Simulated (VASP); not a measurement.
## InBi (strained zincblende): a r²SCAN single-point calculation in VASP

INCAR

```
NELM = 120
IBRION = -1
EDIFF = 1E-7
ENCUT = 520
ALGO = Normal
METAGGA = R2SCAN
SIGMA = 0.02
LWAVE = .FALSE.
LREAL = .FALSE.
ISMEAR = -1
NSW = 0
LCHARG = .FALSE.
PREC = Accurate
ISIF = 2
LASPH = .TRUE.
NBANDS = 21
```

KPOINTS

```
KPOINTS created by Atomic Simulation Environment
0
Gamma
6 6 6
0 0 0
```

KPOINTS_OPT

```
special points
6
Reciprocal
0.0000000000 0.0000000000 0.0000000000 1
-0.5000000000 -0.5000000000 0.0000000000 1
-0.3750000000 -0.3750000000 0.2500000000 1
-0.3750000000 0.0000000000 0.3750000000 1
0.0000000000 0.0000000000 0.5000000000 1
-0.5000000000 -0.2500000000 0.2500000000 1
```

POSCAR

```
In Bi
 1.0000000000000000
     0.0385366770000000    3.3855076891000002    3.3855076891000002
     3.3855076891000002    0.0385366770000000    3.3855076891000002
     3.3855076891000002    3.3855076891000002    0.0385366770000000
 In  Bi
   1   1
Cartesian
  0.0068519087458803  0.0068519087458803  0.0068519087458803
  1.6955361050541196  1.6955361050541198  1.6955361050541196
```

VASP ran with the recommended PBE PAW datasets (28 valence electrons in the cell).

Command

```
mpirun -np 1 vasp_std
```

From OUTCAR

```
k-points           NKPTS =     32   k-points in BZ     NKDIM =     32   number of bands    NBANDS=     21

   NELECT =      28.0000    total number of electrons

   dimension x,y,z NGX =    36 NGY =   36 NGZ =   36
   dimension x,y,z NGXF=    72 NGYF=   72 NGZF=   72

  energy-cutoff  :      520.00
  volume of cell :       76.28
      direct lattice vectors                 reciprocal lattice vectors
     0.038536677  3.385507689  3.385507689    -0.150234227  0.148543383  0.148543383
     3.385507689  0.038536677  3.385507689     0.148543383 -0.150234227  0.148543383
     3.385507689  3.385507689  0.038536677     0.148543383  0.148543383 -0.150234227

 k-points in reciprocal lattice and weights: KPOINTS created by Atomic Simulation Env
   0.00000000  0.00000000  0.00000000       0.005
   0.16666667  0.00000000 -0.00000000       0.028
   0.33333333 -0.00000000 -0.00000000       0.028
   0.50000000  0.00000000 -0.00000000       0.014
   0.16666667  0.16666667  0.00000000       0.028
   0.33333333  0.16666667  0.00000000       0.056
   0.50000000  0.16666667 -0.00000000       0.056
  -0.33333333  0.16666667 -0.00000000       0.056
   ...

 E-fermi :   4.4963

 k-point     1 :       0.0000    0.0000    0.0000
  band No.  band energies     occupation
      1     -18.5471      2.00000
      2     -18.5471      2.00000
      3     -18.5465      2.00000
      4     -18.5126      2.00000
      5     -18.5126      2.00000
      6     -10.7004      2.00000
      7     -10.6998      2.00000
      8     -10.6998      2.00000
      9     -10.6254      2.00000
     10     -10.6254      2.00000
     11      -7.5569      2.00000
     12       2.9251      2.00000
     13       4.4119      1.97100
     14       4.5353      0.24810
     15       4.5353      0.24810
     16       7.5274      0.00000
     17       7.6268      0.00000
     18       7.6268      0.00000
     19       9.9236      0.00000
     20      13.2893      0.00000
     21      13.2995      0.00000

 k-point     2 :       0.1667    0.0000   -0.0000
  band No.  band energies     occupation
      1     -18.5470      2.00000
      2     -18.5464      2.00000
      3     -18.5459      2.00000
      4     -18.5122      2.00000
      5     -18.5119      2.00000
      6     -10.7192      2.00000
      7     -10.6955      2.00000
      8     -10.6952      2.00000
      9     -10.6264      2.00000
     10     -10.6262      2.00000
     11      -7.3505      2.00000
     12       1.4303      2.00000
     13       4.1021      2.00000
     14       4.2006      2.00000
     15       4.9486      0.00000
     16       7.9709      0.00000
     17       8.0601      0.00000
     18       8.1792      0.00000
     19      11.1157      0.00000
     20      12.0842      0.00000
     21      12.1880      0.00000

 k-point     3 :       0.3333   -0.0000   -0.0000
  band No.  band energies     occupation
      1     -18.5469      2.00000
      2     -18.5449      2.00000
      3     -18.5445      2.00000
      4     -18.5112      2.00000
      5     -18.5106      2.00000
      6     -10.7556      2.00000
      7     -10.6867      2.00000
      8     -10.6863      2.00000
      9     -10.6276      2.00000
     10     -10.6269      2.00000
     11      -6.8602      2.00000
     12      -0.3899      2.00000
     13       3.6311      2.00000
     14       3.7121      2.00000
     15       4.6828      0.00018
     16       8.4437      0.00000
     17       8.4663      0.00000
     18      10.1811      0.00000
     19      11.0482      0.00000
     20      12.4159      0.00000
     21      12.6207      0.00000

 k-point     4 :       0.5000    0.0000   -0.0000
  band No.  band energies     occupation
      1     -18.5468      2.00000
      2     -18.5443      2.00000
      3     -18.5439      2.00000
      4     -18.5108      2.00000
      5     -18.5098      2.00000
      6     -10.7729      2.00000
      7     -10.6830      2.00000
      8     -10.6822      2.00000
      9     -10.6278      2.00000
     10     -10.6268      2.00000
     11      -6.5530      2.00000
     12      -1.1791      2.00000
     13       3.4434      2.00000
     14       3.5168      2.00000
     15       4.5177      0.51055
     16       8.4790      0.00000
     17       8.4843      0.00000
     18      10.5497      0.00000
     19      12.7576      0.00000
     20      13.6089      0.00000
     21      13.8624      0.00000

 k-point     5 :       0.1667    0.1667    0.0000
  band No.  band energies     occupation
      1     -18.5481      2.00000
      2     -18.5456      2.00000
      3     -18.5451      2.00000
      4     -18.5129      2.00000
      5     -18.5110      2.00000
      6     -10.7298      2.00000
      7     -10.6905      2.00000
      8     -10.6904      2.00000
      9     -10.6285      2.00000
     10     -10.6257      2.00000
     11      -7.2842      2.00000
     12       1.2584      2.00000
     13       3.6197      2.00000
     14       3.7119      2.00000
     15       6.0477      0.00000
     16       6.7441      0.00000
     17       8.8180      0.00000
     18       8.8574      0.00000
     19      10.7636      0.00000
     20      11.6404      0.00000
     21      13.5766      0.00000

 k-point     6 :       0.3333    0.1667    0.0000
  band No.  band energies     occupation
      1     -18.5482      2.00000
      2     -18.5445      2.00000
      3     -18.5437      2.00000
      4     -18.5124      2.00000
      5     -18.5096      2.00000
      6     -10.7596      2.00000
      7     -10.6830      2.00000
      8     -10.6810      2.00000
      9     -10.6310      2.00000
     10     -10.6264      2.00000
     11      -6.8830      2.00000
     12      -0.0838      2.00000
     13       2.9327      2.00000
     14       3.1510      2.00000
     15       6.1561      0.00000
     16       7.3207      0.00000
     17       9.2931      0.00000
     18       9.5159      0.00000
     19      11.5289      0.00000
     20      12.7895      0.00000
     21      13.4754      0.00000

 k-point     7 :       0.5000    0.1667   -0.0000
  band No.  band energies     occupation
      1     -18.5469      2.00000
      2     -18.5445      2.00000
      3     -18.5431      2.00000
      4     -18.5111      2.00000
      5     -18.5094      2.00000
      6     -10.7808      2.00000
      7     -10.6787      2.00000
      8     -10.6766      2.00000
      9     -10.6299      2.00000
     10     -10.6275      2.00000
     11      -6.4761      2.00000
     12      -1.0850      2.00000
     13       2.2770      2.00000
     14       3.0742      2.00000
     15       5.9099      0.00000
     16       8.1380      0.00000
     17       9.3532      0.00000
     18      10.2727      0.00000
     19      12.3132      0.00000
     20      13.3188      0.00000
     21      13.9171      0.00000

 k-point     8 :      -0.3333    0.1667   -0.0000
  band No.  band energies     occupation
      1     -18.5463      2.00000
      2     -18.5447      2.00000
      3     -18.5438      2.00000
      4     -18.5107      2.00000
      5     -18.5101      2.00000
      6     -10.7749      2.00000
      7     -10.6812      2.00000
      8     -10.6787      2.00000
      9     -10.6289      2.00000
     10     -10.6279      2.00000
     11      -6.5787      2.00000
     12      -0.8457      2.00000
     13       2.1713      2.00000
     14       3.4274      2.00000
     15       5.8810      0.00000
     16       8.4241      0.00000
     17       8.9138      0.00000
     18      10.1162      0.00000
     19      12.0477      0.00000
     20      12.2920      0.00000
     21      13.6733      0.00000

 k-point     9 :      -0.1667    0.1667    0.0000
  band No.  band energies     occupation
      1     -18.5470      2.00000
      2     -18.5455      2.00000
      3     -18.5447      2.00000
      4     -18.5119      2.00000
      5     -18.5107      2.00000
      6     -10.7457      2.00000
      7     -10.6904      2.00000
      8     -10.6853      2.00000
      9     -10.6282      2.00000
     10     -10.6269      2.00000
     11      -7.0420      2.00000
     12       0.3560      2.00000
     13       2.8357      2.00000
     14       3.9873      2.00000
     15       5.7561      0.00000
     16       8.0611      0.00000
     17       8.2313      0.00000
     18       9.1587      0.00000
     19      11.3637      0.00000
     20      12.1794      0.00000
     21      12.7092      0.00000

 ...

  Total        0.2012789      0.2012789      0.2012789     -0.1076730     -0.1076730     -0.1076730
  in kB        4.2275269      4.2275269      4.2275269     -2.2614906     -2.2614906     -2.2614906
  external PRESSURE =       4.2275269 kB  Pullay stress =       0.0000000 kB

 POSITION                                       TOTAL-FORCE (eV/Angst)
 -----------------------------------------------------------------------------------
      0.00685      0.00685      0.00685         0.004100      0.004100      0.004100
      1.69554      1.69554      1.69554        -0.004100     -0.004100     -0.004100
 -----------------------------------------------------------------------------------
    total drift:                                0.000136      0.000136      0.000136

  FREE ENERGIE OF THE ION-ELECTRON SYSTEM (eV)
  ---------------------------------------------------
  free  energy   TOTEN  =       -81.2200122569 eV

  energy  without entropy=      -81.2195426485  energy(sigma->0) =      -81.21977745
```

```yaml
gap_between_bands_v_and_c: "-0.02 eV (bands overlap: a metal)"
least_direct_gap: 0.00 eV
pressure: 0.4 GPa
```

Band v is the last that the valence electrons fill when counted band by band, and c is the next.

The run took about 3.1 min on one core of a shared host (Intel Xeon Platinum 8488C) and held 0.25 GiB at most.
